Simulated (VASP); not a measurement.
Write the native input for VASP 6.6.1 that does the following.

- Task: single point
- Functional: PBE
- Potentials or basis: VASP PAW PBE potentials, release 64 (V_sv)
- Cutoff: 520 eV
- k mesh: 1 × 1 × 47
- Occupations: fermi-dirac, width 0.05 eV
- Spin: collinear spin, ferromagnetic start
- Starting moments: [0.45] μB
- Dipole correction: no
- Further INCAR settings: ALGO = Normal; EDIFF = 1e-06; NBANDS = 16

The structure of V lies in POSCAR:

```
V
1.0
   12.0000000000      0.0000000000      0.0000000000
    0.0000000000     12.0000000000      0.0000000000
    0.0000000000      0.0000000000      2.3420000000
V
1
Direct
    0.5000000000      0.5000000000      0.0000000000
```

These files were run (other wordings do the same):

INCAR

```
SYSTEM = V
PREC = Accurate ; ENCUT = 520
EDIFF = 1E-6 ; ISMEAR = -1
SIGMA = 0.05 ; LREAL = .FALSE.
LASPH = .TRUE. ; NELM = 150
ALGO = Normal ; ISIF = 2
LWAVE = .FALSE. ; LCHARG = .FALSE.
ISPIN = 2 ; MAGMOM = 0.45
LORBIT = 11 ; LMAXMIX = 4
GGA = PE ; NBANDS = 16
```

KPOINTS

```
Automatic mesh
0
G
  1 1 47
  0 0 0
```

Potentials or basis: VASP PAW PBE potentials, release 64 (V_sv).

Launch:

```bash
$ cat potpaw_PBE.64/V_sv/POTCAR > POTCAR
$ mpirun -np 1 vasp_std > vasp.out
```

Results of the run:

```json
{
 "Net moment": "2.41 μB per cell",
 "Site moments": "V +1.85 μB",
 "Valence electrons inside the program's atomic spheres": "V 11.54"
}
```

Run time: 4.4 min on 1 thread of Intel(R) Xeon(R) Platinum 8488C (Sapphire Rapids) (shared host), peak memory 0.56 GiB.
